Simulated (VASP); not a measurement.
```xyz
3
Lattice="0.0000 2.6950 2.6950 2.6950 0.0000 2.6950 2.6950 2.6950 0.0000" Properties=species:S:1:pos:R:3 pbc="T T T"
Cd    -0.0116    -0.0048    -0.0050
F      1.3647     1.3441     1.3499
F      4.0369     4.0508     4.0451
```

These are PBEsol GGA, VASP's PBE PAW potentials (set 64) (plane waves; VASP 6.6.1) values and carry that method's errors. Settings: 400 eV cut-off, 6×6×6 Γ-centred mesh, Fermi-Dirac smearing of 0.020 eV, potentials Cd F.

At this cut-off the stress carries a Pulay error, which pulls relaxed volumes low.

Problem. Which forces act on the atoms, in eV/Å?

Solution. 
```csv
atom,Fx,Fy,Fz
Cd1,0.092,0.035,0.039
F2,-0.122,0.023,-0.018
F3,0.030,-0.058,-0.021
```

Problem. Give the stress tensor in GPa (positive for a compressed cell).

Solution. 
```
-9.31   0.02   0.12
 0.02  -9.31  -0.19
 0.12  -0.19  -9.31
```
The pressure is its mean diagonal, -9.31 GPa.

The structure is a typed CdF2 crystal. The cell was not relaxed at this level, atoms are displaced from their ideal sites.
